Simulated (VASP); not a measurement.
# LuHg (Pm-3m) in VASP: notebook

The runs below take LuHg through single point, with r2SCAN.

All numbers are computed with VASP 6.6.1; they aren't measurements. Logs are shortened: lines on timing, memory, paths and dates and some standing lists are left out, and cuts for length are marked.

### Step 1. The cell of the first run

It takes space group Pm-3m (No. 221, cubic). The conventional cell has a = 3.617 Å, b = 3.617 Å, c = 3.617 Å, α = 90.00°, β = 90.00°, γ = 90.00°. Lu (site symmetry m-3m) has 8 Hg at 3.13 Å and 6 Lu at 3.62 Å within 4.1 Å. Within 4.1 Å of Hg (site symmetry m-3m) lie 8 Lu at 3.13 Å and 6 Hg at 3.62 Å.

### Step 2. Single point, r2SCAN

File POSCAR:

```
LuHg
1.0
    3.6170049920      0.0000000000      0.0000000000
    0.0000000000      3.6170049920      0.0000000000
    0.0000000000      0.0000000000      3.6170049920
Lu Hg
1 1
Direct
    0.0000000000      0.0000000000      0.0000000000
    0.5000000000      0.5000000000      0.5000000000
```

File INCAR.step1:

```
PREC = Accurate ; ENCUT = 660
ISMEAR = -1 ; SIGMA = 0.1
LREAL = False ; LASPH = True
NELM = 120 ; NBANDS = 26
GGA = PE ; ALGO = Normal
EDIFF = 1E-5 ; LWAVE = True
LCHARG = False ; GGA_COMPAT = False
```

File INCAR.step2:

```
PREC = Accurate ; ENCUT = 660
EDIFF = 1E-6 ; ISMEAR = -1
SIGMA = 0.1 ; LREAL = False
LASPH = True ; NELM = 120
ALGO = Normal ; ISIF = 2
LWAVE = False ; LCHARG = True
METAGGA = R2SCAN ; LMIXTAU = True
LELF = True ; LVHAR = True
NBANDS = 26 ; ISTART = 1
GGA_COMPAT = False
```

File KPOINTS:

```
Automatic mesh
0
Gamma
  7 7 7
```

Potentials or basis: VASP PAW PBE potentials, release 64 (Lu, Hg).

On the command line:

```bash
> cat potpaw_PBE.64/Lu/POTCAR potpaw_PBE.64/Hg/POTCAR > POTCAR
> cp INCAR.step1 INCAR
> mpirun -np 1 vasp_std > vasp.out
> cp INCAR.step2 INCAR
> mpirun -np 1 vasp_std > vasp.out
```

OUTCAR:

```text
PREC = Accurate
   ENCUT = 660
   EDIFF = 1E-6
   ISMEAR = -1
   LREAL = False
   LASPH = True
   NELM = 120
   ISIF = 2
   METAGGA = R2SCAN
   ISTART = 1

 ion  position               nearest neighbor table
   1  0.000  0.000  0.000-   2 3.13   2 3.13   2 3.13   2 3.13   2 3.13   2 3.13   2 3.13   2 3.13

   2  0.500  0.500  0.500-   1 3.13   1 3.13   1 3.13   1 3.13   1 3.13   1 3.13   1 3.13   1 3.13

  LATTYP: Found a simple cubic cell.
 ALAT       =     3.6170049920

  Lattice vectors:

 A1 = (   3.6170049920,   0.0000000000,   0.0000000000)
 A2 = (   0.0000000000,   3.6170049920,   0.0000000000)
 A3 = (   0.0000000000,   0.0000000000,   3.6170049920)

Analysis of symmetry for initial positions (statically):
=====================================================================
 Subroutine PRICEL returns:
 Original cell was already a primitive cell.

 Routine SETGRP: Setting up the symmetry group for a
 simple cubic supercell.

 Subroutine GETGRP returns: Found 48 space group operations
 (whereof 48 operations were pure point group operations)
 out of a pool of 48 trial point group operations.

The static configuration has the point symmetry O_h .

Analysis of symmetry for dynamics (positions and initial velocities):
=====================================================================
 Subroutine PRICEL returns:
 Original cell was already a primitive cell.

 Routine SETGRP: Setting up the symmetry group for a
 simple cubic supercell.

 Subroutine GETGRP returns: Found 48 space group operations
 (whereof 48 operations were pure point group operations)
 out of a pool of 48 trial point group operations.

The dynamic configuration has the point symmetry O_h .

 Subroutine INISYM returns: Found 48 space group operations
 (whereof 48 operations are pure point group operations),
 and found     1 'primitive' translations

----------------------------------------------------------------------------------------

                                     Primitive cell

  volume of cell :      47.3203

  direct lattice vectors                    reciprocal lattice vectors
     3.617004992  0.000000000  0.000000000     0.276471833  0.000000000  0.000000000
     0.000000000  3.617004992  0.000000000     0.000000000  0.276471833  0.000000000
     0.000000000  0.000000000  3.617004992     0.000000000  0.000000000  0.276471833
[... 72 lines left out ...]
   ICHARG =      0    charge: 1-file 2-atom 10-const
   ISPIN  =      1    spin polarized calculation?
   LNONCOLLINEAR =      F non collinear calculations
   LSORBIT =      F    spin-orbit coupling
   LASPH  =      T    aspherical Exc in radial PAW
   ENCUT  =  660.0 eV  48.51 Ry    6.96 a.u.   7.58  7.58  7.58*2*pi/ulx,y,z
   NELM   =    120;   NELMIN=  2; NELMDL=  0     # of ELM steps
   EDIFF  = 0.1E-05   stopping-criterion for ELM
   LREAL  =      F    real-space projection
   EDIFFG = 0.1E-04   stopping-criterion for IOM
   NSW    =      0    number of steps for IOM
   IBRION =     -1    ionic relax: 0-MD 1-quasi-New 2-CG
   NFREE  =      0    steps in history (QN), initial steepest desc. (CG)
   ISIF   =      2    stress and relaxation
   ISYM   =      2    0-nonsym 1-usesym 2-fastsym
   POTIM  = 0.5000    time-step for ionic-motion
   TEBEG  =    0.0;   TEEND  =   0.0 temperature during run
   PSTRESS=    0.0 pullay stress
   NELECT =      37.0000    total number of electrons
   NUPDOWN=      -1.0000    fix difference up-down
   EMIN   =  10.00;   EMAX   =-10.00  energy-range for DOS
   EFERMI =   0.00;   METHOD = LEGACY
   ISMEAR =    -1;   SIGMA  =   0.10  broadening in eV -4-tet -1-fermi 0-gaus
   EFERMI_NEDOS =   21; number of points for ismear=-14 and -15
   IALGO  =     38    algorithm
   IMIX   =      4    mixing-type and parameters
     AMIX     =   0.40;   BMIX     =  1.00
     AMIX_MAG =   1.60;   BMIX_MAG =  1.00
  volume/ion in A,a.u.               =      23.66       159.67
  Fermi-wavevector in a.u.,A,eV,Ry     =   1.508202  2.850089 30.948826  2.274675
  Thomas-Fermi vector in A             =   2.618688
   LORBIT       =      0    0 simple, 1 ext, 2 COOP (PROOUT), +10 PAW based schemes
   METAGGA = R2SCAN    functional components
   LHFCALC =     F    Hartree Fock is set to
   AEXX    =    0.0000 exact exchange contribution
   IVDW    =     0    specifies the selected vdW correction
   LEPSILON=     F    determine dielectric tensor
   LRPA    =     F    only Hartree local field effects (RPA)
 non-spin polarized calculation
  energy-cutoff  :      660.00
  volume of cell :       47.32
 maximum number of plane-waves:      1841
   NGX = 15   NGY = 15   NGZ = 15

 number of electron      37.0000024 magnetization

 Free energy of the ion-electron system (eV)
  ---------------------------------------------------
  ext. energy  EPLUGINS =         0.00000000
  ---------------------------------------------------
  free energy    TOTEN  =       -88.50734009 eV

  energy without entropy =      -88.47585743  energy(sigma->0) =      -88.49159876

 E-fermi :   3.5547     XC(G=0): -12.3052

 val. band max:        3.5317532047   @ k =   0.4286   0.2857   0.0000
 cond. band min:       3.8356997800   @ k =   0.1429   0.0000   0.0000
 fundamental gap:      0.3039465753
 Fermi energy:         3.5546791614

 k-point     1 :       0.0000    0.0000    0.0000
  band No.  band energies     occupation
      1     -55.1773      2.00000
      2     -25.1015      2.00000
      3     -25.1015      2.00000
      4     -25.1015      2.00000
      5      -5.6459      2.00000
      6      -4.8381      2.00000
[... 569 lines left out ...]
     25      10.4946      0.00000
     26      11.3684      0.00000

------------------------ aborting loop because EDIFF is reached ----------------------------------------

  FORCE on cell =-STRESS in cart. coord.  units (eV):
  Direction    XX          YY          ZZ          XY          YZ          ZX
  --------------------------------------------------------------------------------------
  -------------------------------------------------------------------------------------
  Total        0.1247925      0.1247925      0.1247925      0.0000000      0.0000000      0.0000000
  in kB        4.2252420      4.2252420      4.2252420      0.0000000      0.0000000      0.0000000
  external PRESSURE =       4.2252420 kB  Pullay stress =       0.0000000 kB

 VOLUME and BASIS-vectors are now :
 -----------------------------------------------------------------------------
  energy-cutoff  :      660.00
  volume of cell :       47.32
      direct lattice vectors                 reciprocal lattice vectors
     3.617004992  0.000000000  0.000000000     0.276471833  0.000000000  0.000000000
     0.000000000  3.617004992  0.000000000     0.000000000  0.276471833  0.000000000
     0.000000000  0.000000000  3.617004992     0.000000000  0.000000000  0.276471833

 POSITION                                       TOTAL-FORCE (eV/Angst)
 -----------------------------------------------------------------------------------
      0.00000      0.00000      0.00000         0.000000      0.000000      0.000000
      1.80850      1.80850      1.80850         0.000000      0.000000      0.000000
 -----------------------------------------------------------------------------------
    total drift:                                0.000000     -0.000000     -0.000000

  FREE ENERGIE OF THE ION-ELECTRON SYSTEM (eV)
  ---------------------------------------------------
  free  energy   TOTEN  =       -88.5073400917 eV

  energy  without entropy=      -88.4758574270  energy(sigma->0) =      -88.49159876
```

OSZICAR.step1:

```text
N       E                     dE             d eps       ncg     rms          rms(c)
DAV:   1     0.255508734074E+03    0.25551E+03   -0.18138E+04  1404   0.540E+03
DAV:   2     0.146865139950E+02   -0.24082E+03   -0.23052E+03  1128   0.588E+02
DAV:   3    -0.521217088952E+01   -0.19899E+02   -0.19556E+02  1182   0.119E+02
DAV:   4    -0.593164741979E+01   -0.71948E+00   -0.71412E+00  1422   0.190E+01
DAV:   5    -0.594755003318E+01   -0.15903E-01   -0.15870E-01  1324   0.273E+00    0.567E+00
DAV:   6    -0.563959225572E+01    0.30796E+00   -0.81574E-01  1432   0.903E+00    0.358E+00
DAV:   7    -0.560938962351E+01    0.30203E-01   -0.81916E-02  1390   0.346E+00    0.174E+00
DAV:   8    -0.560010279108E+01    0.92868E-02   -0.20699E-02  1532   0.117E+00    0.192E-01
DAV:   9    -0.560027088383E+01   -0.16809E-03   -0.11926E-03  1488   0.641E-01    0.107E-01
DAV:  10    -0.560034855343E+01   -0.77670E-04   -0.14438E-04  1632   0.147E-01    0.225E-02
DAV:  11    -0.560035001957E+01   -0.14661E-05   -0.17474E-05   992   0.358E-02
   1 F= -.56003500E+01 E0= -.55777520E+01  d E =-.451961E-01
```

Wall time 3.3 min (1 thread of Intel Xeon 8481C, shared host); peak memory 0.2 GiB.

What came out:

| Property | Result |
| --- | --- |
| Free energy | -88.5073 eV |
| Pressure | 0.4 GPa |
| Band gap on the k mesh | zero (an odd number of electrons rules out a gap without spin polarisation) |

Caveat: the PAW data sets were made with another functional, which shifts forces and pressure a little; spin-orbit coupling is left out, which moves the levels of the heavy elements.

### Step 3. Single point, r2SCAN

This run uses another cell than the first one, of 23.19 Å³/atom.

File POSCAR:

```
LuHg
1.0
    3.5927290593      0.0000000000      0.0000000000
    0.0000000000      3.5927290593      0.0000000000
    0.0000000000      0.0000000000      3.5927290593
Lu Hg
1 1
Direct
    0.0000000000      0.0000000000      0.0000000000
    0.5000000000      0.5000000000      0.5000000000
```

File INCAR.step1:

```
SYSTEM = LuHg
PREC = Accurate ; ENCUT = 660
ISMEAR = -1 ; SIGMA = 0.1
LREAL = .FALSE. ; LASPH = .TRUE.
NELM = 120 ; NBANDS = 26
GGA = PE ; ALGO = Normal
EDIFF = 1E-5 ; LWAVE = .TRUE.
LCHARG = .FALSE. ; GGA_COMPAT = .FALSE.
```

File INCAR.step2:

```
SYSTEM = LuHg
PREC = Accurate ; ENCUT = 660
EDIFF = 1E-6 ; ISMEAR = -1
SIGMA = 0.1 ; LREAL = .FALSE.
LASPH = .TRUE. ; NELM = 120
ALGO = Normal ; ISIF = 2
LWAVE = .FALSE. ; LCHARG = .FALSE.
METAGGA = R2SCAN ; LMIXTAU = .TRUE.
NBANDS = 26 ; ISTART = 1
GGA_COMPAT = .FALSE.
```

File KPOINTS:

```
regular mesh
0
G
  7 7 7
  0 0 0
```

Potentials or basis: VASP PAW PBE potentials, release 64 (Lu, Hg).

On the command line:

```bash
> cat potpaw_PBE.64/Lu/POTCAR potpaw_PBE.64/Hg/POTCAR > POTCAR
> cp INCAR.step1 INCAR
> mpirun -np 1 vasp_std > vasp.out
> cp INCAR.step2 INCAR
> mpirun -np 1 vasp_std > vasp.out
```

OUTCAR:

```text
SYSTEM = LuHg
   PREC = Accurate
   ENCUT = 660
   EDIFF = 1E-6
   ISMEAR = -1
   LREAL = .FALSE.
   LASPH = .TRUE.
   NELM = 120
   ISIF = 2
   METAGGA = R2SCAN
   ISTART = 1

 ion  position               nearest neighbor table
   1  0.000  0.000  0.000-   2 3.11   2 3.11   2 3.11   2 3.11   2 3.11   2 3.11   2 3.11   2 3.11

   2  0.500  0.500  0.500-   1 3.11   1 3.11   1 3.11   1 3.11   1 3.11   1 3.11   1 3.11   1 3.11

  LATTYP: Found a simple cubic cell.
 ALAT       =     3.5927290593

[... 761 lines left out ...]

------------------------ aborting loop because EDIFF is reached ----------------------------------------

  FORCE on cell =-STRESS in cart. coord.  units (eV):
  Direction    XX          YY          ZZ          XY          YZ          ZX
  --------------------------------------------------------------------------------------
  -------------------------------------------------------------------------------------
  Total        0.6317838      0.6317838      0.6317838      0.0000000      0.0000000     -0.0000000
  in kB       21.8275835     21.8275835     21.8275835      0.0000000      0.0000000     -0.0000000
  external PRESSURE =      21.8275835 kB  Pullay stress =       0.0000000 kB

 VOLUME and BASIS-vectors are now :
 -----------------------------------------------------------------------------
  energy-cutoff  :      660.00
  volume of cell :       46.37
      direct lattice vectors                 reciprocal lattice vectors
     3.592729059  0.000000000  0.000000000     0.278339943  0.000000000  0.000000000
     0.000000000  3.592729059  0.000000000     0.000000000  0.278339943  0.000000000
     0.000000000  0.000000000  3.592729059     0.000000000  0.000000000  0.278339943

 POSITION                                       TOTAL-FORCE (eV/Angst)
 -----------------------------------------------------------------------------------
      0.00000      0.00000      0.00000         0.000000      0.000000      0.000000
      1.79636      1.79636      1.79636         0.000000      0.000000      0.000000
 -----------------------------------------------------------------------------------
    total drift:                                0.000000     -0.000000     -0.000000

  FREE ENERGIE OF THE ION-ELECTRON SYSTEM (eV)
  ---------------------------------------------------
  free  energy   TOTEN  =       -88.4992686539 eV

  energy  without entropy=      -88.4682124994  energy(sigma->0) =      -88.48374058
```

OSZICAR.step1:

```text
N       E                     dE             d eps       ncg     rms          rms(c)
DAV:   1     0.251641915411E+03    0.25164E+03   -0.17848E+04  1424   0.537E+03
DAV:   2     0.148196600309E+02   -0.23682E+03   -0.22717E+03  1176   0.600E+02
DAV:   3    -0.530621020976E+01   -0.20126E+02   -0.19713E+02  1166   0.121E+02
DAV:   4    -0.593178433925E+01   -0.62557E+00   -0.62140E+00  1426   0.188E+01
DAV:   5    -0.594410298548E+01   -0.12319E-01   -0.12295E-01  1276   0.254E+00    0.577E+00
DAV:   6    -0.562018176600E+01    0.32392E+00   -0.84041E-01  1440   0.938E+00    0.366E+00
DAV:   7    -0.558979119323E+01    0.30391E-01   -0.84767E-02  1402   0.359E+00    0.180E+00
DAV:   8    -0.558015260252E+01    0.96386E-02   -0.20250E-02  1524   0.116E+00    0.197E-01
DAV:   9    -0.558029217972E+01   -0.13958E-03   -0.11898E-03  1520   0.642E-01    0.107E-01
DAV:  10    -0.558037071062E+01   -0.78531E-04   -0.14254E-04  1570   0.143E-01    0.212E-02
DAV:  11    -0.558037126527E+01   -0.55465E-06   -0.17277E-05   998   0.327E-02
   1 F= -.55803713E+01 E0= -.55578074E+01  d E =-.451278E-01
```

Wall time 1.9 min (1 thread of Intel Xeon (Emerald Rapids), shared host); peak memory 0.2 GiB.

What came out:

| Property | Result |
| --- | --- |
| Free energy | -88.4993 eV |
| Pressure | 2.2 GPa |
| Band gap on the k mesh | zero (an odd number of electrons rules out a gap without spin polarisation) |

Caveat: the PAW data sets were made with another functional, which shifts forces and pressure a little; spin-orbit coupling is left out, which moves the levels of the heavy elements.

The gap in the log of VASP goes by the Fermi energy; the results here count the filled bands.